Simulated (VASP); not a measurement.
These are PBE GGA, VASP's PBE PAW potentials (set 64) (plane waves; VASP 6.6.1) values and carry that method's errors.

VASP input:

**INCAR**
```
! general
SYSTEM =HgS
PREC   =Accurate
ENCUT  =520
LREAL  =F
LASPH  =T

! electronic loop
EDIFF  =1E-7
NELM   =100
ALGO   =Normal
LMAXMIX=6

! smearing
ISMEAR =1
SIGMA  =0.1

! functional
GGA    =PE

! ions
ISIF   =2

! output
LWAVE  =F
LCHARG =F
```

File KPOINTS:
```
Automatic mesh
0
Gamma
11 11 11
0 0 0
```

File POSCAR:
```
HgS
5.878050
  0.0000000000   0.5000000080   0.5000000080
  0.5000000080   0.0000000000   0.5000000080
  0.5000000080   0.5000000080   0.0000000000
Hg S
1 1
Direct
  0.0000000000   0.0000000000   0.0000000000
  0.2500000000   0.2500000000   0.2500000000
```

POTCAR, in this order: Hg S (PBE.64 set). Program: vasp_std.

Unless said otherwise, spin-orbit coupling is left out, though it shifts the bands of the heavy elements here.

Task: What does the run give for the energy per atom (σ→0), pressure, band gap (on the k-mesh)?

Result: 
```
Item                                                        Result
------------------------  ----------------------------------------
energy per atom (σ→0)                               -2.260 eV/atom
band gap (on the k-mesh)  none (metal, semimetal or under 0.01 eV)
pressure                                                  3.63 GPa
```

File OSZICAR:
```
...
DAV:  14    -0.451986953475E+01    0.38102E-05   -0.68600E-06  1526   0.371E-02    0.157E-01
DAV:  15    -0.451985775485E+01    0.11780E-04   -0.12292E-05  1481   0.218E-02    0.735E-02
DAV:  16    -0.451985636611E+01    0.13887E-05   -0.93033E-07  1601   0.716E-03    0.563E-02
DAV:  17    -0.451985460131E+01    0.17648E-05   -0.12699E-06  1481   0.711E-03    0.296E-02
DAV:  18    -0.451985380450E+01    0.79681E-06   -0.78205E-07  1621   0.599E-03    0.623E-03
DAV:  19    -0.451985366213E+01    0.14238E-06   -0.77426E-08   753   0.206E-03    0.104E-03
DAV:  20    -0.451985367617E+01   -0.14041E-07   -0.65754E-09   743   0.668E-04
   1 F= -.45198537E+01 E0= -.45198996E+01  d E =0.137884E-03
```

The compound is HgS in the zinc blende structure, metacinnabar; cinnabar is the stable form. This cell is one point of a volume scan, at 0.94 of the reference volume.
